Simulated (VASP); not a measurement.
# Cs2As3 (Fmmm) in VASP: further runs, part 2 of 2

VASP 6.6.1. The steps go on from the part before.

### 3 Single point, r2SCAN

Contents of POSCAR:

```
Cs2As3
1.0
   -5.0853870000      0.0000000000      4.8130650000
    5.0853870000      0.0000000000      4.8130650000
    0.0000000000      7.6489890000      4.8130650000
Cs As
4 6
Direct
    0.7500000000      0.2500000000      0.5000000000
    0.2500000000      0.7500000000      0.5000000000
    0.7122700000      0.2877300000      0.0000000000
    0.2877300000      0.7122700000      0.0000000000
    0.1246000000      0.1246000000      0.1424000000
    0.2670000000      0.2670000000      0.8576000000
    0.8754000000      0.8754000000      0.8576000000
    0.7330000000      0.7330000000      0.1424000000
    0.8565000000      0.8565000000      0.2870000000
    0.1435000000      0.1435000000      0.7130000000
```

Contents of INCAR.step1:

```
ALGO = Normal
EDIFF = 1E-4
ENCUT = 520
GGA = PE
ISMEAR = -1
LASPH = T
LCHARG = F
LREAL = F
LWAVE = T
NBANDS = 44
NELM = 60
PREC = Accurate
SIGMA = 0.1
```

Contents of INCAR.step2:

```
ALGO = Normal
EDIFF = 1E-7
ENCUT = 520
ISIF = 2
ISMEAR = -1
ISTART = 1
LASPH = T
LCHARG = F
LMIXTAU = T
LREAL = F
LWAVE = F
METAGGA = R2SCAN
NBANDS = 44
NELM = 60
PREC = Accurate
SIGMA = 0.1
```

Contents of KPOINTS:

```
Automatic mesh
0
Gamma
  3 3 3
  0.5 0.5 0.5
```

Potentials or basis: VASP PAW PBE potentials, release 64 (Cs_sv, As).

Run with:

```console
$ cat potpaw_PBE.64/Cs_sv/POTCAR potpaw_PBE.64/As/POTCAR > POTCAR
$ cp INCAR.step1 INCAR
$ mpirun -np 1 vasp_std > vasp.out
$ cp INCAR.step2 INCAR
$ mpirun -np 1 vasp_std > vasp.out
```

OUTCAR:

```text
EDIFF = 1E-7
   ENCUT = 520
   ISIF = 2
   ISMEAR = -1
   ISTART = 1
   LASPH = T
   LREAL = F
   METAGGA = R2SCAN
   NELM = 60
   PREC = Accurate

 ion  position               nearest neighbor table
   1  0.750  0.250  0.500-
   2  0.250  0.750  0.500-
   3  0.712  0.288  0.000-
   4  0.288  0.712  0.000-
   5  0.125  0.125  0.142-   6 2.18   9 2.19
   6  0.267  0.267  0.858-   5 2.18  10 2.19
   7  0.875  0.875  0.858-   8 2.18  10 2.19
   8  0.733  0.733  0.142-   7 2.18   9 2.19
[... 577 lines left out ...]
  in kB        6.2727951     95.2870777     91.7412590      0.0000000      0.0000000      0.0000000
  external PRESSURE =      64.4337106 kB  Pullay stress =       0.0000000 kB

 VOLUME and BASIS-vectors are now :
 -----------------------------------------------------------------------------
  energy-cutoff  :      520.00
  volume of cell :      374.44
      direct lattice vectors                 reciprocal lattice vectors
    -5.085387000  0.000000000  4.813065000    -0.098320934 -0.065368116  0.103883908
     5.085387000  0.000000000  4.813065000     0.098320934 -0.065368116  0.103883908
     0.000000000  7.648989000  4.813065000     0.000000000  0.130736232  0.000000000

 POSITION                                       TOTAL-FORCE (eV/Angst)
 -----------------------------------------------------------------------------------
     -2.54269      3.82449      7.21960        -0.000000      0.000000     -0.000000
      2.54269      3.82449      7.21960         0.000000      0.000000      0.000000
     -2.15895      0.00000      4.81306         0.043380      0.000000     -0.000000
      2.15895      0.00000      4.81306        -0.043380      0.000000     -0.000000
      0.00000      1.08922      1.88480         0.000000      1.677800      2.740561
      0.00000      6.55977      6.69786         0.000000     -1.677800      2.740561
      0.00000      6.55977     12.55440         0.000000     -1.677800     -2.740561
      0.00000      1.08922      7.74133         0.000000      1.677800     -2.740561
      0.00000      2.19526      9.62613         0.000000      3.222371     -0.000000
      0.00000      5.45373      4.81307         0.000000     -3.222371      0.000000
 -----------------------------------------------------------------------------------
    total drift:                               -0.000000      0.000000      0.000000

  FREE ENERGIE OF THE ION-ELECTRON SYSTEM (eV)
  ---------------------------------------------------
  free  energy   TOTEN  =      -192.4119419245 eV

  energy  without entropy=     -192.4104576503  energy(sigma->0) =     -192.41119979
```

OSZICAR.step1:

```text
N       E                     dE             d eps       ncg     rms          rms(c)
DAV:   1     0.429481899422E+03    0.42948E+03   -0.25683E+04   704   0.123E+03
DAV:   2     0.963644724731E+01   -0.41985E+03   -0.40498E+03   904   0.208E+02
DAV:   3    -0.349554485918E+02   -0.44592E+02   -0.44403E+02   848   0.741E+01
DAV:   4    -0.357580688631E+02   -0.80262E+00   -0.80128E+00   864   0.116E+01
DAV:   5    -0.357687565288E+02   -0.10688E-01   -0.10681E-01   856   0.130E+00    0.815E+00
DAV:   6    -0.341464613160E+02    0.16223E+01   -0.20402E+00   816   0.396E+00    0.452E+00
DAV:   7    -0.337299521240E+02    0.41651E+00   -0.25464E+00   856   0.423E+00    0.118E+00
DAV:   8    -0.337591373835E+02   -0.29185E-01   -0.32358E-01   824   0.192E+00    0.491E-01
DAV:   9    -0.337593884982E+02   -0.25111E-03   -0.41066E-02   840   0.722E-01    0.228E-01
DAV:  10    -0.337618021709E+02   -0.24137E-02   -0.49370E-03   808   0.268E-01    0.913E-02
DAV:  11    -0.337626869260E+02   -0.88476E-03   -0.28712E-03   768   0.195E-01    0.426E-02
DAV:  12    -0.337627378163E+02   -0.50890E-04   -0.74790E-04   768   0.774E-02
   1 F= -.33762738E+02 E0= -.33760992E+02  d E =-.349157E-02
```

It took 6.1 min on 1 thread of Intel Xeon 6975P-C (Granite Rapids), shared host; peak memory 0.53 GiB.

Results:

- Free energy: -192.4119 eV
- Pressure: 6.4 GPa
- Largest force: 3.222 eV/Å
- Band gap on the k mesh: 1.14 eV (least direct gap 1.26 eV)

Forces on the atoms (eV/Å):
```
Cs   0.000  0.000  0.000
Cs   0.000  0.000  0.000
Cs   0.043  0.000  0.000
Cs  -0.043  0.000  0.000
As   0.000  1.678  2.741
As   0.000 -1.678  2.741
As   0.000 -1.678 -2.741
As   0.000  1.678 -2.741
As   0.000  3.222  0.000
As   0.000 -3.222  0.000
```

Caveat: the stress differs along the axes, from 1 to 10 GPa; the PAW data sets were made with another functional, which shifts forces and pressure a little; spin-orbit coupling is left out, which moves the levels of the heavy elements; a shifted mesh leaves out Γ, where band edges can lie. A k mesh can miss the band edges.

### 4 Single point, r2SCAN

POSCAR is that of step 3.

Contents of INCAR.step1:

```
SYSTEM = Cs2As3
PREC     = Accurate       ! precision mode
ENCUT    = 520            ! plane-wave cutoff, eV
ISMEAR   = -1             ! smearing method
SIGMA    = 0.1            ! smearing width, eV
LREAL    = .FALSE.        ! projectors in reciprocal space
LASPH    = .TRUE.         ! aspherical terms in the spheres
NELM     = 60             ! most SCF steps
NBANDS   = 44             ! bands
GGA      = PE             ! functional
ALGO     = Normal         ! electronic algorithm
EDIFF    = 1E-4           ! SCF threshold, eV
LWAVE    = .TRUE.         ! write WAVECAR
LCHARG   = .FALSE.        ! write CHGCAR
```

Contents of INCAR.step2:

```
SYSTEM = Cs2As3
PREC     = Accurate       ! precision mode
ENCUT    = 520            ! plane-wave cutoff, eV
EDIFF    = 1E-7           ! SCF threshold, eV
ISMEAR   = -1             ! smearing method
SIGMA    = 0.1            ! smearing width, eV
LREAL    = .FALSE.        ! projectors in reciprocal space
LASPH    = .TRUE.         ! aspherical terms in the spheres
NELM     = 60             ! most SCF steps
ALGO     = Normal         ! electronic algorithm
ISIF     = 2              ! what is computed and relaxed
LWAVE    = .FALSE.        ! write WAVECAR
LCHARG   = .FALSE.        ! write CHGCAR
METAGGA  = R2SCAN         ! meta-GGA
LMIXTAU  = .TRUE.       
NBANDS   = 44             ! bands
ISTART   = 1
```

Contents of KPOINTS:

```
regular mesh
0
G
  3 3 3
  0 0 0
```

Run with:

```console
$ cat potpaw_PBE.64/Cs_sv/POTCAR potpaw_PBE.64/As/POTCAR > POTCAR
$ cp INCAR.step1 INCAR
$ mpirun -np 1 vasp_std > vasp.out
$ cp INCAR.step2 INCAR
$ mpirun -np 1 vasp_std > vasp.out
```

Run time: 6.1 min. Hardware: 1 thread of Intel Xeon 6975P-C (Granite Rapids), shared host; peak memory 0.53 GiB.

Results (log left out):

```yaml
Free_energy: -192.4112 eV
Pressure: 6.4 GPa
Largest_force: 3.225 eV/Å
Band_gap_on_the_k_mesh: 1.38 eV
```

Forces in eV/Å, atoms in the order of the input:
```
Cs   0.000  0.000  0.000
Cs   0.000  0.000  0.000
Cs   0.046  0.000  0.000
Cs  -0.046  0.000  0.000
As   0.000  1.669  2.746
As   0.000 -1.669  2.746
As   0.000 -1.669 -2.746
As   0.000  1.669 -2.746
As   0.000  3.225  0.000
As   0.000 -3.225  0.000
```

Stress tensor (GPa, compression positive):
```
0.62 0.00 0.00
0.00 9.54 0.00
0.00 0.00 9.18
```

Levels at points of the mesh, in eV from the valence-band top:
| k point | band 30 | band 31 | band 32 | band 33 | band 34 | band 35 | band 36 | band 37 |
| --- | --- | --- | --- | --- | --- | --- | --- | --- |
| (0.00, 0.00, 0.00) | -1.99 | -1.95 | -0.86 | -0.18 | 1.52 | 1.73 | 2.03 | 2.19 |

Caveat: the stress differs along the axes, from 1 to 10 GPa; the PAW data sets were made with another functional, which shifts forces and pressure a little; spin-orbit coupling is left out, which moves the levels of the heavy elements. A k mesh can miss the band edges.
